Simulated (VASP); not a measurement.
Computed with PBEsol GGA, VASP's PBE PAW potentials (set 64) (plane waves; VASP 6.6.1).

VASP input:

KPOINTS:
```
Automatic
0
gamma
  7 7 11
```

### POSCAR
```
CrO2
1
    4.1857548219    -0.0000000000     0.0000000000
   -0.0000000000     4.1857548219     0.0000000000
    0.0000000000     0.0000000000     2.7977263744
Cr O
2 4
Direct
  0.0000000000   0.0000000000   0.0000000000
  0.5000000000   0.5000000000   0.5000000000
  0.3014717222   0.3014717222   0.0000000000
  0.8014717222   0.1985282778   0.5000000000
  0.1985282778   0.8014717222   0.5000000000
  0.6985282778   0.6985282778   0.0000000000
```

### INCAR
```
EDIFF = 1E-6
IBRION = 2   # conjugate gradients
GGA = PS   # PBEsol
LASPH = T
LCHARG = F
ENCUT = 620   # plane-wave cut-off (eV)
ISMEAR = 1   # Methfessel-Paxton
LORBIT = 10
PREC = Accurate
MAGMOM = 2*2.1 4*-0.1
NELM = 100
ALGO = Normal
EDIFFG = -0.02   # ionic stop
LREAL = F
SIGMA = 0.1   # width (eV)
NSW = 40   # most ionic steps
LMAXMIX = 4
ISPIN = 2   # spin-polarised
SYSTEM = CrO2
PSTRESS = 450   # kbar
ISIF = 3
LWAVE = F
```

POTCAR, in this order: Cr_pv O (PBE.64 set). Program: vasp_std.

Output of the run:

### OSZICAR
```
       N       E                     dE             d eps       ncg     rms          rms(c)
DAV:   1     0.671011765772E+03    0.67101E+03   -0.29531E+04  7200   0.209E+03
DAV:   2     0.126439903303E+02   -0.65837E+03   -0.62027E+03  7688   0.578E+02
DAV:   3    -0.642721542099E+02   -0.76916E+02   -0.74848E+02  8820   0.188E+02
DAV:   4    -0.664087882340E+02   -0.21366E+01   -0.20766E+01  8322   0.309E+01
DAV:   5    -0.664565159291E+02   -0.47728E-01   -0.47484E-01  9102   0.452E+00    0.545E+01
DAV:   6    -0.562264586964E+02    0.10230E+02   -0.11991E+02  8198   0.104E+02    0.263E+01
DAV:   7    -0.538355066903E+02    0.23910E+01   -0.61271E+01  8434   0.858E+01    0.231E+01
DAV:   8    -0.522948148273E+02    0.15407E+01   -0.47601E+00  7844   0.232E+01    0.676E+00
DAV:   9    -0.522077537006E+02    0.87061E-01   -0.11494E+00  9400   0.102E+01    0.204E+00
DAV:  10    -0.521936646765E+02    0.14089E-01   -0.16416E-01  8052   0.444E+00    0.967E-01
DAV:  11    -0.521938914024E+02   -0.22673E-03   -0.85852E-03  9466   0.652E-01    0.414E-01
DAV:  12    -0.521938677975E+02    0.23605E-04   -0.10919E-03  8748   0.348E-01    0.199E-01
DAV:  13    -0.521938572097E+02    0.10588E-04   -0.14326E-04  9618   0.103E-01    0.564E-02
DAV:  14    -0.521938410982E+02    0.16112E-04   -0.60708E-05  9072   0.757E-02    0.171E-02
DAV:  15    -0.521938410956E+02    0.25511E-08   -0.86196E-06  8938   0.260E-02
   1 F= -.38426352E+02 E0= -.38426127E+02  d E =-.384264E+02  mag=     4.0002
```

### OUTCAR
```
------------------------ aborting loop because EDIFF is reached ----------------------------------------
  FORCE on cell =-STRESS in cart. coord.  units (eV):
  Direction    XX          YY          ZZ          XY          YZ          ZX
  --------------------------------------------------------------------------------------
  Total       13.6547236     13.6547236     13.7228782      0.0000000      0.0000000      0.0000000
  in kB      446.3141819    446.3141819    448.5418618      0.0000000      0.0000000      0.0000000
  external PRESSURE =      -2.9432581 kB  Pullay stress =     450.0000000 kB
  volume of cell :       49.02
      direct lattice vectors                 reciprocal lattice vectors
     4.185754822  0.000000000  0.000000000     0.238905536  0.000000000  0.000000000
     0.000000000  4.185754822  0.000000000     0.000000000  0.238905536  0.000000000
     0.000000000  0.000000000  2.797726374     0.000000000  0.000000000  0.357433096
 POSITION                                       TOTAL-FORCE (eV/Angst)
 -----------------------------------------------------------------------------------
      0.00000      0.00000      0.00000         0.000000      0.000000     -0.000000
      2.09288      2.09288      1.39886         0.000000      0.000000     -0.000000
      1.26189      1.26189      0.00000         0.012752      0.012752      0.000000
      3.35476      0.83099      1.39886         0.012752     -0.012752     -0.000000
      0.83099      3.35476      1.39886        -0.012752      0.012752      0.000000
      2.92387      2.92387      0.00000        -0.012752     -0.012752     -0.000000
 -----------------------------------------------------------------------------------
    total drift:                                0.000000      0.000000      0.000000
  FREE ENERGIE OF THE ION-ELECTRON SYSTEM (eV)
  ---------------------------------------------------
  free  energy   TOTEN  =       -52.1938410956 eV

  energy  without entropy=      -52.1931656853  energy(sigma->0) =      -52.19361596
  enthalpy is  TOTEN    =       -38.4263520123 eV   P V=       13.7674890834

 total charge

# of ion       s       p       d       tot
------------------------------------------
    1        0.427   6.638   4.298  11.363
    2        0.427   6.638   4.298  11.363
    3        1.571   3.540   0.000   5.111
    4        1.571   3.540   0.000   5.111
    5        1.571   3.540   0.000   5.111
    6        1.571   3.540   0.000   5.111
--------------------------------------------------
tot          7.140  27.437   8.596  43.173

 magnetization (x)

# of ion       s       p       d       tot
------------------------------------------
    1        0.021   0.039   1.920   1.980
    2        0.021   0.039   1.920   1.980
    3       -0.002  -0.019   0.000  -0.021
    4       -0.002  -0.019   0.000  -0.021
    5       -0.002  -0.019   0.000  -0.021
    6       -0.002  -0.019   0.000  -0.021
--------------------------------------------------
tot          0.033   0.004   3.840   3.876

 reached required accuracy - stopping structural energy minimisation
```
(Selected blocks of OUTCAR.)

**OUTCAR**
```
 val. band max:        7.8353467223   @ k =   0.2857   0.2857   0.2727

 cond. band min:       7.8510010288   @ k =   0.1429   0.0000   0.4545


 Fermi energy:         7.8487782557

 spin component 1

 k-point     1 :       0.0000    0.0000    0.0000
  band No.  band energies     occupation
      1     -37.1893      1.00000
      2     -37.1893      1.00000
      3     -36.9940      1.00000
      4     -36.9940      1.00000
      5     -36.9180      1.00000
      6     -36.8870      1.00000
      7     -13.4115      1.00000
      8     -11.2633      1.00000
      9     -10.4705      1.00000
     10     -10.4705      1.00000
     11      -1.2354      1.00000
     12      -0.6508      1.00000
     13      -0.3930      1.00000
     14       1.2618      1.00000
     15       1.2618      1.00000
     16       3.0837      1.00000
     17       3.0837      1.00000
     18       3.4749      1.00000
     19       5.6255      1.00000
     20       5.9824      1.00000
     21       6.1051      1.00000
     22       6.1051      1.00000
     23       6.3638      1.00000
     24       6.5077      1.00000
     25       6.5077      1.00000
     26       6.5683      1.00000
     27       6.6974      1.00000
     28       9.3653     -0.00000
     29       9.5775     -0.00000
     30      12.2047      0.00000

 k-point     2 :       0.1429    0.0000    0.0000
  band No.  band energies     occupation
      1     -37.1871      1.00000
      2     -37.1868      1.00000
      3     -36.9969      1.00000
      4     -36.9967      1.00000
      5     -36.9164      1.00000
      6     -36.8885      1.00000
      7     -13.3054      1.00000
      8     -11.2914      1.00000
      9     -10.5986      1.00000
     10     -10.5038      1.00000
     11      -1.0393      1.00000
     12      -0.5401      1.00000
     13      -0.2010      1.00000
     14       1.2768      1.00000
     15       1.2922      1.00000
     16       2.8282      1.00000
...
```

The compound is ferromagnetic CrO2, held by symmetry in the rutile structure, though at this pressure the orthorhombic CaCl2-type distortion of it is expected to be more stable. It was relaxed first under an external pressure of 45 GPa.
